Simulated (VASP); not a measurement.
Calculation: PBEsol GGA, VASP's PBE PAW potentials (set 64) (plane waves; VASP 6.6.1).

Input for VASP

File KPOINTS:
```
Automatic mesh
0
gamma
 12 12 12
0 0 0
```

### POSCAR
```
AgF
1
   -0.0000000000     2.4078965287     2.4078965287
    2.4078965287     0.0000000000     2.4078965287
    2.4078965287     2.4078965287     0.0000000000
Ag F
1 1
Direct
  0.0000000000   0.0000000000   0.0000000000
  0.5000000000   0.5000000000   0.5000000000
```

**INCAR**
```
# general
SYSTEM  = AgF
PREC    = Accurate
ENCUT   = 520
LREAL   = .False.   # projection in real space or not
LASPH   = .True.

# electronic loop
EDIFF   = 1E-6   # SCF stop (eV)
NELM    = 100
ALGO    = Normal
LMAXMIX = 4

# smearing
ISMEAR  = 1   # Methfessel-Paxton
SIGMA   = 0.1   # width (eV)

# functional
GGA     = PS

# ions
IBRION  = 2
NSW     = 60
ISIF    = 3   # ions, shape and volume
EDIFFG  = -0.01   # ionic stop

# output
LWAVE   = .False.
LCHARG  = .False.
```

POTCAR, in this order: Ag F (PBE.64 set). Program: vasp_std.

Energy and stress use the plane-wave basis of the starting cell.

### Question
Estimate the energy per atom (σ→0), volume per atom, band gap (on the k-mesh).

### Answer

```json
{
 "energy per atom (σ→0)": "-335.4 kJ/mol-atom",
 "band gap (on the k-mesh)": "none (metal, semimetal or under 0.01 eV)",
 "volume_per_atom": "14.53 Å³/atom"
}
```

### OSZICAR
```
...
       N       E                     dE             d eps       ncg     rms          rms(c)
DAV:   1    -0.695493927488E+01   -0.25364E-02   -0.39809E-02  1872   0.228E+00    0.363E-01
DAV:   2    -0.695259034170E+01    0.23489E-02   -0.78771E-03  1872   0.905E-01    0.795E-02
DAV:   3    -0.695251440285E+01    0.75939E-04   -0.21477E-04  1897   0.262E-01    0.678E-02
DAV:   4    -0.695250698409E+01    0.74188E-05   -0.23780E-05  1957   0.553E-02    0.412E-02
DAV:   5    -0.695250576472E+01    0.12194E-05   -0.74040E-06  1937   0.247E-02    0.643E-03
DAV:   6    -0.695250509305E+01    0.67167E-06   -0.16403E-06  1251   0.184E-02
   3 F= -.69525051E+01 E0= -.69529252E+01  d E =-.116479E-01
```

The structure was generated: AgF was put into the rock salt type (Fm-3m), which need not be its known phase. This run relaxes it. Symmetry was kept, so distortions that lower it aren't found. The start is the result of an earlier pass.
